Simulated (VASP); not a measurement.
OSZICAR of a VASP run on Hf:

### OSZICAR
```
...
DAV:  35    -0.115320234635E+03    0.86578E-04   -0.48781E-04  4320   0.769E-02    0.797E-01
DAV:  36    -0.115320051284E+03    0.18335E-03   -0.62463E-04  3784   0.113E-01    0.607E-01
DAV:  37    -0.115319794134E+03    0.25715E-03   -0.15321E-03  3808   0.151E-01    0.199E-01
DAV:  38    -0.115319823374E+03   -0.29240E-04   -0.28440E-04  3624   0.604E-02    0.163E-01
DAV:  39    -0.115319823969E+03   -0.59528E-06   -0.59355E-05  3152   0.248E-02
   1 F= -.11531982E+03 E0= -.11531619E+03  d E =-.115320E+03
       N       E                     dE             d eps       ncg     rms          rms(c)
DAV:   1    -0.115319779970E+03    0.43404E-04   -0.18409E+00  2896   0.535E+00    0.116E+00
DAV:   2    -0.115331750467E+03   -0.11970E-01   -0.90912E-02  3552   0.112E+00    0.172E+00
DAV:   3    -0.115338622286E+03   -0.68718E-02   -0.10683E-01  3992   0.105E+00    0.235E+00
DAV:   4    -0.115326796990E+03    0.11825E-01   -0.28357E-02  3944   0.603E-01    0.515E-01
DAV:   5    -0.115326708224E+03    0.88767E-04   -0.22214E-03  3952   0.147E-01    0.216E-01
DAV:   6    -0.115326654904E+03    0.53319E-04   -0.61052E-04  3712   0.908E-02    0.114E-01
DAV:   7    -0.115326737454E+03   -0.82550E-04   -0.22757E-04  3552   0.430E-02    0.235E-01
DAV:   8    -0.115326735963E+03    0.14916E-05   -0.73370E-05  3104   0.289E-02
   2 F= -.11532674E+03 E0= -.11532292E+03  d E =-.691199E-02
       N       E                     dE             d eps       ncg     rms          rms(c)
DAV:   1    -0.115325785454E+03    0.95200E-03   -0.86326E-01  2912   0.367E+00    0.771E-01
DAV:   2    -0.115329448871E+03   -0.36634E-02   -0.36494E-02  3408   0.706E-01    0.556E-01
DAV:   3    -0.115334891965E+03   -0.54431E-02   -0.30040E-02  4064   0.568E-01    0.171E+00
DAV:   4    -0.115329182273E+03    0.57097E-02   -0.11773E-02  4016   0.388E-01    0.415E-01
DAV:   5    -0.115329100928E+03    0.81345E-04   -0.81627E-04  3984   0.843E-02    0.197E-01
DAV:   6    -0.115329055840E+03    0.45088E-04   -0.25556E-04  3336   0.644E-02    0.679E-02
DAV:   7    -0.115329070697E+03   -0.14857E-04   -0.13048E-04  3128   0.346E-02    0.102E-01
DAV:   8    -0.115329076002E+03   -0.53051E-05   -0.35654E-05  2832   0.234E-02
   3 F= -.11532908E+03 E0= -.11532536E+03  d E =-.925203E-02
       N       E                     dE             d eps       ncg     rms          rms(c)
DAV:   1    -0.115315341910E+03    0.13729E-01   -0.34513E+00  2880   0.733E+00    0.162E+00
DAV:   2    -0.115339269956E+03   -0.23928E-01   -0.17254E-01  3560   0.153E+00    0.254E+00
DAV:   3    -0.115352441447E+03   -0.13171E-01   -0.23694E-01  4000   0.148E+00    0.326E+00
DAV:   4    -0.115328746116E+03    0.23695E-01   -0.53199E-02  3936   0.847E-01    0.881E-01
DAV:   5    -0.115329153019E+03   -0.40690E-03   -0.33930E-03  3912   0.214E-01    0.755E-01
DAV:   6    -0.115328135124E+03    0.10179E-02   -0.33287E-03  4064   0.204E-01    0.147E-01
DAV:   7    -0.115328464586E+03   -0.32946E-03   -0.14014E-03  3952   0.110E-01    0.459E-01
DAV:   8    -0.115328219908E+03    0.24468E-03   -0.45352E-04  3704   0.642E-02    0.247E-01
DAV:   9    -0.115328155699E+03    0.64209E-04   -0.16014E-04  3288   0.380E-02    0.765E-02
DAV:  10    -0.115328154273E+03    0.14261E-05   -0.53386E-05  2944   0.293E-02
   4 F= -.11532815E+03 E0= -.11532461E+03  d E =-.833030E-02
       N       E                     dE             d eps       ncg     rms          rms(c)
DAV:   1    -0.115324413708E+03    0.37420E-02   -0.14036E+00  2880   0.468E+00    0.105E+00
DAV:   2    -0.115334689963E+03   -0.10276E-01   -0.74053E-02  3592   0.993E-01    0.149E+00
DAV:   3    -0.115341449271E+03   -0.67593E-02   -0.95439E-02  3960   0.105E+00    0.276E+00
DAV:   4    -0.115330529782E+03    0.10919E-01   -0.17785E-02  3856   0.455E-01    0.851E-01
DAV:   5    -0.115329590588E+03    0.93919E-03   -0.32816E-03  4024   0.187E-01    0.204E-01
DAV:   6    -0.115329605472E+03   -0.14884E-04   -0.66652E-04  3832   0.987E-02    0.130E-01
DAV:   7    -0.115329640287E+03   -0.34815E-04   -0.14781E-04  3736   0.366E-02    0.210E-01
DAV:   8    -0.115329668405E+03   -0.28118E-04   -0.32025E-05  2752   0.196E-02    0.242E-01
DAV:   9    -0.115329638234E+03    0.30171E-04   -0.31444E-05  2528   0.300E-02    0.154E-01
DAV:  10    -0.115329616912E+03    0.21322E-04   -0.10235E-04  2816   0.545E-02    0.734E-02
DAV:  11    -0.115329617506E+03   -0.59479E-06   -0.25221E-05  2080   0.226E-02
   5 F= -.11532962E+03 E0= -.11532607E+03  d E =-.979354E-02
       N       E                     dE             d eps       ncg     rms          rms(c)
DAV:   1    -0.115329592801E+03    0.24111E-04   -0.53352E-03  2912   0.288E-01    0.883E-02
DAV:   2    -0.115329855466E+03   -0.26266E-03   -0.10980E-03  3944   0.115E-01    0.389E-01
DAV:   3    -0.115329603410E+03    0.25206E-03   -0.65670E-04  3832   0.872E-02    0.683E-02
DAV:   4    -0.115329622975E+03   -0.19565E-04   -0.45392E-05  2544   0.245E-02    0.109E-01
DAV:   5    -0.115329606007E+03    0.16968E-04   -0.28173E-05  2224   0.211E-02    0.334E-02
DAV:   6    -0.115329605638E+03    0.36935E-06   -0.80761E-06  1912   0.999E-03
   6 F= -.11532961E+03 E0= -.11532599E+03  d E =-.978167E-02
       N       E                     dE             d eps       ncg     rms          rms(c)
DAV:   1    -0.115329422263E+03    0.18374E-03   -0.18272E-01  2880   0.171E+00    0.309E-01
DAV:   2    -0.115330362013E+03   -0.93975E-03   -0.79598E-03  3208   0.338E-01    0.303E-01
DAV:   3    -0.115331477739E+03   -0.11157E-02   -0.75895E-03  4104   0.292E-01    0.849E-01
DAV:   4    -0.115330254106E+03    0.12236E-02   -0.21025E-03  3464   0.163E-01    0.256E-01
DAV:   5    -0.115330184519E+03    0.69586E-04   -0.24941E-04  3424   0.539E-02    0.908E-02
DAV:   6    -0.115330186293E+03   -0.17740E-05   -0.37742E-05  2728   0.218E-02
   7 F= -.11533019E+03 E0= -.11532662E+03  d E =-.580655E-03
       N       E                     dE             d eps       ncg     rms          rms(c)
DAV:   1    -0.115324026653E+03    0.61579E-02   -0.16438E+00  2880   0.513E+00    0.920E-01
DAV:   2    -0.115331827300E+03   -0.78006E-02   -0.70633E-02  3176   0.999E-01    0.748E-01
DAV:   3    -0.115341920856E+03   -0.10094E-01   -0.63896E-02  4120   0.818E-01    0.233E+00
DAV:   4    -0.115331275920E+03    0.10645E-01   -0.22192E-02  4096   0.512E-01    0.656E-01
DAV:   5    -0.115330924123E+03    0.35180E-03   -0.14889E-03  3928   0.128E-01    0.314E-01
DAV:   6    -0.115330901824E+03    0.22299E-04   -0.24736E-04  3896   0.505E-02    0.148E-01
DAV:   7    -0.115330910125E+03   -0.83009E-05   -0.38663E-04  3384   0.640E-02    0.160E-01
DAV:   8    -0.115330923259E+03   -0.13134E-04   -0.38814E-05  2872   0.224E-02    0.177E-01
DAV:   9    -0.115330878148E+03    0.45111E-04   -0.87812E-05  2808   0.346E-02    0.245E-02
DAV:  10    -0.115330877716E+03    0.43217E-06   -0.23082E-05  2312   0.181E-02
   8 F= -.11533088E+03 E0= -.11532733E+03  d E =-.127208E-02
       N       E                     dE             d eps       ncg     rms          rms(c)
DAV:   1    -0.115330529353E+03    0.34880E-03   -0.18894E-01  2880   0.170E+00    0.301E-01
DAV:   2    -0.115331468775E+03   -0.93942E-03   -0.82870E-03  3032   0.332E-01    0.236E-01
DAV:   3    -0.115332738535E+03   -0.12698E-02   -0.72205E-03  4120   0.285E-01    0.887E-01
DAV:   4    -0.115331462848E+03    0.12757E-02   -0.19772E-03  3584   0.158E-01    0.307E-01
DAV:   5    -0.115331363884E+03    0.98965E-04   -0.22894E-04  3376   0.526E-02    0.140E-01
DAV:   6    -0.115331360287E+03    0.35966E-05   -0.38906E-05  2784   0.223E-02
   9 F= -.11533136E+03 E0= -.11532786E+03  d E =-.482571E-03
       N       E                     dE             d eps       ncg     rms          rms(c)
DAV:   1    -0.115325070346E+03    0.62935E-02   -0.17016E+00  2880   0.509E+00    0.889E-01
DAV:   2    -0.115333274437E+03   -0.82041E-02   -0.74334E-02  3000   0.990E-01    0.668E-01
DAV:   3    -0.115343424385E+03   -0.10150E-01   -0.62440E-02  4120   0.805E-01    0.234E+00
DAV:   4    -0.115332917682E+03    0.10507E-01   -0.21200E-02  4088   0.501E-01    0.699E-01
DAV:   5    -0.115332511215E+03    0.40647E-03   -0.13591E-03  3920   0.123E-01    0.370E-01
DAV:   6    -0.115332502973E+03    0.82423E-05   -0.21551E-04  3840   0.468E-02    0.231E-01
DAV:   7    -0.115332440409E+03    0.62564E-04   -0.24473E-04  3288   0.483E-02    0.682E-02
DAV:   8    -0.115332452924E+03   -0.12515E-04   -0.38760E-05  2904   0.226E-02    0.684E-02
DAV:   9    -0.115332445487E+03    0.74371E-05   -0.37243E-05  2352   0.259E-02
  10 F= -.11533245E+03 E0= -.11532889E+03  d E =-.156777E-02
       N       E                     dE             d eps       ncg     rms          rms(c)
DAV:   1    -0.115303371059E+03    0.29082E-01   -0.68084E+00  2880   0.102E+01    0.182E+00
DAV:   2    -0.115335816880E+03   -0.32446E-01   -0.29850E-01  2968   0.198E+00    0.123E+00
DAV:   3    -0.115376296367E+03   -0.40479E-01   -0.25507E-01  4128   0.159E+00    0.417E+00
DAV:   4    -0.115334425029E+03    0.41871E-01   -0.84402E-02  4128   0.109E+00    0.127E+00
DAV:   5    -0.115334154012E+03    0.27102E-03   -0.36663E-03  3784   0.193E-01    0.987E-01
DAV:   6    -0.115333530929E+03    0.62308E-03   -0.76838E-04  3672   0.885E-02    0.619E-01
DAV:   7    -0.115333106408E+03    0.42452E-03   -0.19813E-03  3648   0.146E-01    0.165E-01
DAV:   8    -0.115333282229E+03   -0.17582E-03   -0.50432E-04  3824   0.888E-02    0.380E-01
DAV:   9    -0.115333275865E+03    0.63642E-05   -0.10785E-04  3440   0.344E-02    0.348E-01
DAV:  10    -0.115333271358E+03    0.45072E-05   -0.44335E-06  2144   0.687E-03
  11 F= -.11533327E+03 E0= -.11532945E+03  d E =-.239364E-02
```

Which electronic solver shows in the log?

It is blocked Davidson (ALGO = Normal, or the opening steps of other solvers). The INCAR had ALGO = Normal.

Can the final energy be trusted as converged?

The calculation finished and met its thresholds. It stopped with EDIFF = 1E-5, NELM = 100, NSW = 120 and EDIFFG = -0.03 after 11 ionic steps (PBE GGA, plane waves, VASP's PBE PAW potentials (set 64)).

The cell is a thin slab with vacuum, built from Hf (hcp): (100) face.
